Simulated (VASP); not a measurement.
Here is the system:

```
CELL_PARAMETERS angstrom
     10.93707     0.00000     0.00000
      0.00000    10.93707     0.00000
      0.00000     0.00000    10.93707
ATOMIC_POSITIONS crystal
  Si 0.50000 0.00000 0.00000
  Si 0.62500 0.12500 0.12500
  Si 0.75000 0.25000 0.00000
  Si 0.87500 0.37500 0.12500
  Si 0.75000 0.00000 0.25000
  Si 0.87500 0.12500 0.37500
  Si 0.00000 0.00000 0.00000
  Si 0.12500 0.12500 0.12500
  Si 0.25000 0.25000 0.00000
  Si 0.37397 0.37349 0.12512
  Si 0.50000 0.50000 0.00000
  Si 0.62500 0.62500 0.12500
  Si 0.75000 0.75000 0.00000
  Si 0.87500 0.87500 0.12500
  Si 0.25000 0.00000 0.25000
  Si 0.37110 0.12069 0.37180
  Si 0.49776 0.24604 0.25393
  Si 0.62543 0.37930 0.37866
  Si 0.75000 0.50000 0.25000
  Si 0.87500 0.62500 0.37500
  Si 0.50000 0.00000 0.50000
  Si 0.62500 0.12500 0.62500
  Si 0.75000 0.25000 0.50000
  Si 0.87500 0.37500 0.62500
  Si 0.75000 0.00000 0.75000
  Si 0.87500 0.12500 0.87500
  Si 0.00000 0.50000 0.00000
  Si 0.12500 0.62500 0.12500
  Si 0.25000 0.75000 0.00000
  Si 0.37500 0.87500 0.12500
  Si 0.00000 0.25000 0.25000
  Si 0.12608 0.37284 0.37661
  Si 0.24714 0.50206 0.25108
  Si 0.37597 0.62676 0.37537
  Si 0.50000 0.75000 0.25000
  Si 0.62500 0.87500 0.37500
  Si 0.00000 0.00000 0.50000
  Si 0.12500 0.12500 0.62500
  Si 0.25366 0.24926 0.50048
  Si 0.37612 0.37931 0.62652
  Si 0.49951 0.49746 0.50355
  Si 0.62500 0.62500 0.62500
  Si 0.75000 0.75000 0.50000
  Si 0.87500 0.87500 0.62500
  Si 0.25000 0.00000 0.75000
  Si 0.37500 0.12500 0.87500
  Si 0.50000 0.25000 0.75000
  Si 0.62500 0.37500 0.87500
  Si 0.75000 0.50000 0.75000
  Si 0.87500 0.62500 0.87500
  Si 0.00000 0.75000 0.25000
  Si 0.12500 0.87500 0.37500
  Si 0.00000 0.50000 0.50000
  Si 0.12500 0.62500 0.62500
  Si 0.25000 0.75000 0.50000
  Si 0.37500 0.87500 0.62500
  Si 0.00000 0.25000 0.75000
  Si 0.12500 0.37500 0.87500
  Si 0.25000 0.50000 0.75000
  Si 0.37500 0.62500 0.87500
  Si 0.50000 0.75000 0.75000
  Si 0.62500 0.87500 0.87500
  Si 0.00000 0.75000 0.75000
  Si 0.12500 0.87500 0.87500
  Li 0.37613 0.37755 0.37540
```
Cell charge +2.

All values below come from PBE GGA, VASP's PBE PAW potentials (set 64) (plane waves; VASP). Settings: PREC = Normal, LREAL = Auto, ISYM = 0, NELECT = 255.0, EDIFF = 1E-5, 400 eV cut-off, 1×1×1 Γ-centred mesh, Gaussian smearing of 0.050 eV, potentials Si Li. Starting moments (MAGMOM): 65*0.0154. The cell's moment is fixed (NUPDOWN = 1).

The cell is charged, with a uniform compensating background. The supercell is sampled at Γ alone, which is coarse: total energies, pressure and levels can be off, energies of defects by several tenths of an eV.

Question: The ions are relaxed. Predict the relaxed structure.

Answer: 
```
CELL_PARAMETERS angstrom
     10.93707     0.00000     0.00000
      0.00000    10.93707     0.00000
      0.00000     0.00000    10.93707
ATOMIC_POSITIONS crystal
  Si 0.49949 0.99918 0.99952
  Si 0.62799 0.12224 0.12210
  Si 0.75087 0.25031 0.99954
  Si 0.87495 0.37512 0.12545
  Si 0.75071 0.99916 0.25056
  Si 0.87498 0.12535 0.37495
  Si 0.99960 0.99960 0.99978
  Si 0.12443 0.12488 0.12448
  Si 0.24950 0.24936 0.00001
  Si 0.37476 0.37496 0.12404
  Si 0.50038 0.50010 0.00033
  Si 0.62526 0.62537 0.12472
  Si 0.75003 0.74991 0.99996
  Si 0.87482 0.87510 0.12474
  Si 0.24895 0.99936 0.24921
  Si 0.37468 0.12290 0.37499
  Si 0.50370 0.24562 0.24688
  Si 0.62640 0.37524 0.37564
  Si 0.74989 0.50019 0.24974
  Si 0.87495 0.62465 0.37501
  Si 0.50048 0.99927 0.50060
  Si 0.62512 0.12486 0.62513
  Si 0.75031 0.24929 0.50076
  Si 0.87499 0.37507 0.62510
  Si 0.74996 0.99980 0.75007
  Si 0.87479 0.12487 0.87491
  Si 0.99908 0.49935 0.99954
  Si 0.12175 0.62830 0.12194
  Si 0.25046 0.75050 0.99936
  Si 0.37494 0.87504 0.12511
  Si 0.99992 0.24938 0.24973
  Si 0.12361 0.37488 0.37545
  Si 0.24570 0.50390 0.24649
  Si 0.37503 0.62693 0.37527
  Si 0.50055 0.75004 0.24955
  Si 0.62501 0.87502 0.37497
  Si 0.99925 0.99926 0.49958
  Si 0.12201 0.12213 0.62818
  Si 0.24672 0.24575 0.50431
  Si 0.37523 0.37538 0.62723
  Si 0.50408 0.50429 0.50480
  Si 0.62854 0.62877 0.62858
  Si 0.75117 0.75072 0.49961
  Si 0.87510 0.87539 0.62532
  Si 0.25048 0.99907 0.75101
  Si 0.37501 0.12531 0.87512
  Si 0.50075 0.24929 0.75064
  Si 0.62495 0.37512 0.87542
  Si 0.75082 0.49937 0.75117
  Si 0.87509 0.62547 0.87507
  Si 0.99891 0.75046 0.25060
  Si 0.12485 0.87503 0.37492
  Si 0.99977 0.50020 0.50083
  Si 0.12458 0.62552 0.62531
  Si 0.24931 0.75023 0.50073
  Si 0.37499 0.87505 0.62512
  Si 0.99926 0.25029 0.75102
  Si 0.12503 0.37513 0.87526
  Si 0.24914 0.50050 0.75057
  Si 0.37499 0.62478 0.87524
  Si 0.49955 0.75071 0.75135
  Si 0.62534 0.87539 0.87519
  Si 0.99983 0.75005 0.75016
  Si 0.12474 0.87505 0.87501
  Li 0.37536 0.37594 0.37554
```
Cell charge +2. The cell ends with 1.00 μB, on the first 30 sites 0.01 0.01 0.01 0.01 0.01 0.01 0.01 0.01 0.01 0.01 0.01 0.01 0.01 0.01 0.01 0.01 0.01 0.01 0.01 0.01 0.01 0.01 0.01 0.01 0.01 0.01 0.01 0.01 0.01 0.01 μB.

Question: How much energy does the relaxation gain?

Answer: The energy (σ→0) changes by -4.3 meV/atom, in 10 ionic steps.

The cell is a supercell with a defect, built from Si (diamond): Li_i, charge +2. Lithium gives up only its one valence electron, so this is Li⁺ plus a hole spread over silicon's valence band (hence the small, even moments), not a true 2+ state of the defect.
